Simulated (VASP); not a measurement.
Input and output of a VASP PBE single-point calculation on CdTe (distorted rocksalt)

INCAR

```
ISIF = 2
LCHARG = .TRUE.
PREC = Accurate
ENCUT = 520
NBANDS = 16
NSW = 0
LASPH = .TRUE.
NELM = 120
LREAL = .FALSE.
SIGMA = 0.02
LWAVE = .FALSE.
EDIFF = 1E-7
IBRION = -1
LELF = .TRUE.
GGA = PE
ISMEAR = -1
```

KPOINTS

```
KPOINTS created by Atomic Simulation Environment
0
Gamma
6 6 6
0 0 0
```

POSCAR

```
Cd Te
 1.0000000000000000
    -0.0026000000000000    2.9481000000000002    3.0188000000000001
     3.0081000000000002   -0.0140000000000000    3.0303000000000000
     3.0103000000000000    2.9617000000000000   -0.0162000000000000
 Cd  Te
   1   1
Cartesian
  0.1916427100000000  3.0097986300000001  2.9304148800000003
  3.0514421399999998  2.9255869300000001  2.7772494900000004
```

VASP ran with the recommended PBE PAW datasets (18 valence electrons in the cell).

Command

```
mpirun -np 1 vasp_std
```

From OUTCAR

```
k-points           NKPTS =    112   k-points in BZ     NKDIM =    112   number of bands    NBANDS=     16

   NELECT =      18.0000    total number of electrons

   dimension x,y,z NGX =    32 NGY =   32 NGZ =   32
   dimension x,y,z NGXF=    64 NGYF=   64 NGZF=   64

  energy-cutoff  :      520.00
  volume of cell :       54.08
      direct lattice vectors                 reciprocal lattice vectors
    -0.002600000  2.948100000  3.018800000    -0.165944903  0.169573301  0.165512619
     3.008100000 -0.014000000  3.030300000     0.166202410 -0.168031347  0.164239214
     3.010300000  2.961700000 -0.016200000     0.165968532  0.168055006 -0.163976231

 k-points in reciprocal lattice and weights: KPOINTS created by Atomic Simulation Env
   0.00000000  0.00000000  0.00000000       0.005
   0.16666667  0.00000000  0.00000000       0.009
   0.33333333  0.00000000  0.00000000       0.009
   0.50000000  0.00000000  0.00000000       0.005
   0.00000000  0.16666667 -0.00000000       0.009
   0.16666667  0.16666667  0.00000000       0.009
   0.33333333  0.16666667  0.00000000       0.009
   0.50000000  0.16666667  0.00000000       0.009
   ...

 E-fermi :   4.5553

 k-point     1 :       0.0000    0.0000    0.0000
  band No.  band energies     occupation
      1      -7.4441      2.00000
      2      -4.0256      2.00000
      3      -4.0188      2.00000
      4      -3.9796      2.00000
      5      -3.9671      2.00000
      6      -3.9565      2.00000
      7       3.9239      2.00000
      8       4.0270      2.00000
      9       4.1241      2.00000
     10       5.0860      0.00000
     11      11.2198      0.00000
     12      11.3618      0.00000
     13      11.5091      0.00000
     14      12.2007      0.00000
     15      12.5337      0.00000
     16      12.7509      0.00000

 k-point     2 :       0.1667    0.0000    0.0000
  band No.  band energies     occupation
      1      -7.2097      2.00000
      2      -4.0667      2.00000
      3      -4.0534      2.00000
      4      -3.9721      2.00000
      5      -3.9512      2.00000
      6      -3.9406      2.00000
      7       1.9904      2.00000
      8       4.0368      2.00000
      9       4.1592      2.00000
     10       6.7567      0.00000
     11      10.1402      0.00000
     12      10.5656      0.00000
     13      10.7660      0.00000
     14      11.8852      0.00000
     15      12.3290      0.00000
     16      12.5885      0.00000

 k-point     3 :       0.3333    0.0000    0.0000
  band No.  band energies     occupation
      1      -6.6364      2.00000
      2      -4.1493      2.00000
      3      -4.1129      2.00000
      4      -4.0013      2.00000
      5      -3.8965      2.00000
      6      -3.8926      2.00000
      7      -0.0753      2.00000
      8       4.2286      2.00000
      9       4.3001      1.99999
     10       7.3295      0.00000
     11       9.0369      0.00000
     12       9.2258      0.00000
     13       9.6521      0.00000
     14      12.9198      0.00000
     15      13.8165      0.00000
     16      13.9827      0.00000

 k-point     4 :       0.5000    0.0000    0.0000
  band No.  band energies     occupation
      1      -6.2618      2.00000
      2      -4.1907      2.00000
      3      -4.0999      2.00000
      4      -4.0613      2.00000
      5      -3.8685      2.00000
      6      -3.8666      2.00000
      7      -0.9713      2.00000
      8       4.3084      1.99999
      9       4.4327      1.99566
     10       7.2214      0.00000
     11       8.4704      0.00000
     12       8.5824      0.00000
     13       9.4788      0.00000
     14      14.8287      0.00000
     15      15.5834      0.00000
     16      15.9447      0.00000

 k-point     5 :       0.0000    0.1667   -0.0000
  band No.  band energies     occupation
      1      -7.2127      2.00000
      2      -4.0671      2.00000
      3      -4.0554      2.00000
      4      -3.9760      2.00000
      5      -3.9470      2.00000
      6      -3.9401      2.00000
      7       1.9645      2.00000
      8       4.0815      2.00000
      9       4.1601      2.00000
     10       6.7713      0.00000
     11      10.1069      0.00000
     12      10.5305      0.00000
     13      10.7914      0.00000
     14      12.0391      0.00000
     15      12.3218      0.00000
     16      12.5777      0.00000

 k-point     6 :       0.1667    0.1667    0.0000
  band No.  band energies     occupation
      1      -7.1673      2.00000
      2      -4.0673      2.00000
      3      -4.0118      2.00000
      4      -3.9980      2.00000
      5      -3.9378      2.00000
      6      -3.9284      2.00000
      7       2.3605      2.00000
      8       3.4614      2.00000
      9       3.5781      2.00000
     10       7.0834      0.00000
     11       9.2809      0.00000
     12      10.0479      0.00000
     13      11.5730      0.00000
     14      11.7787      0.00000
     15      13.9644      0.00000
     16      14.1833      0.00000

 k-point     7 :       0.3333    0.1667    0.0000
  band No.  band energies     occupation
      1      -6.7718      2.00000
      2      -4.0734      2.00000
      3      -4.0326      2.00000
      4      -3.9934      2.00000
      5      -3.8898      2.00000
      6      -3.8828      2.00000
      7       0.7173      2.00000
      8       3.3077      2.00000
      9       3.5252      2.00000
     10       6.5408      0.00000
     11       9.2736      0.00000
     12      10.2385      0.00000
     13      11.1201      0.00000
     14      12.1630      0.00000
     15      14.4875      0.00000
     16      14.9060      0.00000

 k-point     8 :       0.5000    0.1667    0.0000
  band No.  band energies     occupation
      1      -6.3560      2.00000
      2      -4.1485      2.00000
      3      -4.0208      2.00000
      4      -3.9632      2.00000
      5      -3.8589      2.00000
      6      -3.7875      2.00000
      7      -0.6054      2.00000
      8       2.9345      2.00000
      9       3.7258      2.00000
     10       6.6178      0.00000
     11       8.9450      0.00000
     12       9.8577      0.00000
     13      11.5358      0.00000
     14      12.7371      0.00000
     15      15.7271      0.00000
     16      15.9862      0.00000

 k-point     9 :      -0.3333    0.1667    0.0000
  band No.  band energies     occupation
      1      -6.4076      2.00000
      2      -4.1685      2.00000
      3      -4.0569      2.00000
      4      -3.9717      2.00000
      5      -3.8825      2.00000
      6      -3.8164      2.00000
      7      -0.3536      2.00000
      8       2.5711      2.00000
      9       4.3212      1.99998
     10       7.4226      0.00000
     11       8.7198      0.00000
     12       9.2381      0.00000
     13      11.1966      0.00000
     14      13.4245      0.00000
     15      13.8811      0.00000
     16      15.9022      0.00000

 k-point    10 :      -0.1667    0.1667   -0.0000
  band No.  band energies     occupation
      1      -6.8703      2.00000
      2      -4.1260      2.00000
      3      -4.0764      2.00000
      4      -3.9765      2.00000
      5      -3.9243      2.00000
      6      -3.8974      2.00000
      7       0.9192      2.00000
      8       3.0079      2.00000
      9       4.5686      0.67787
     10       8.0651      0.00000
     11       8.8755      0.00000
     12       9.4975      0.00000
     13      10.2907      0.00000
     14      12.1889      0.00000
     15      13.5401      0.00000
     16      14.6707      0.00000

 k-point    11 :       0.0000    0.3333   -0.0000
  band No.  band energies     occupation
      1      -6.6468      2.00000
      2      -4.1406      2.00000
      3      -4.1274      2.00000
      4      -4.0034      2.00000
      5      -3.8953      2.00000
      6      -3.8933      2.00000
      7      -0.0902      2.00000
      8       4.2437      2.00000
      9       4.3612      1.99988
     10       7.3519      0.00000
     11       9.0504      0.00000
     12       9.1841      0.00000
     13       9.7487      0.00000
     14      12.9261      0.00000
     15      13.8530      0.00000
     16      13.9626      0.00000

 k-point    12 :       0.1667    0.3333    0.0000
  band No.  band energies     occupation
      1      -6.7784      2.00000
      2      -4.0722      2.00000
      3      -4.0407      2.00000
      4      -3.9927      2.00000
      5      -3.8926      2.00000
      6      -3.8798      2.00000
      7       0.7131      2.00000
      8       3.3301      2.00000
      9       3.5150      2.00000
     10       6.5799      0.00000
     11       9.2987      0.00000
     12      10.2766      0.00000
     13      11.1171      0.00000
     14      12.2017      0.00000
     15      14.5377      0.00000
     16      14.8929      0.00000

 ...

  Total        1.6133654      1.6764123      1.4059189     -0.0576233     -0.0124387     -0.0709561
  in kB       47.7959956     49.6637626     41.6503885     -1.7070931     -0.3684978     -2.1020779
  external PRESSURE =      46.3700489 kB  Pullay stress =       0.0000000 kB

 POSITION                                       TOTAL-FORCE (eV/Angst)
 -----------------------------------------------------------------------------------
      0.19164      3.00980      2.93041        -0.229572     -0.178742     -0.168848
      3.05144      2.92559      2.77725         0.229572      0.178742      0.168848
 -----------------------------------------------------------------------------------
    total drift:                               -0.000030     -0.000405     -0.000073

  FREE ENERGIE OF THE ION-ELECTRON SYSTEM (eV)
  ---------------------------------------------------
  free  energy   TOTEN  =        -4.3438882232 eV

  energy  without entropy=       -4.3420286516  energy(sigma->0) =       -4.34295844
```

* gap between bands v and c on the k mesh: -1.36 eV (bands overlap: a metal)
* least direct gap on the k mesh: 0.94 eV
* pressure: 4.6 GPa
* largest force: 0.34 eV/Å

Band v is the last that the valence electrons fill when counted band by band, and c is the next.

The run took about 1.7 min on one core of a shared host (Intel Xeon Platinum 8488C) and held 0.25 GiB at most.
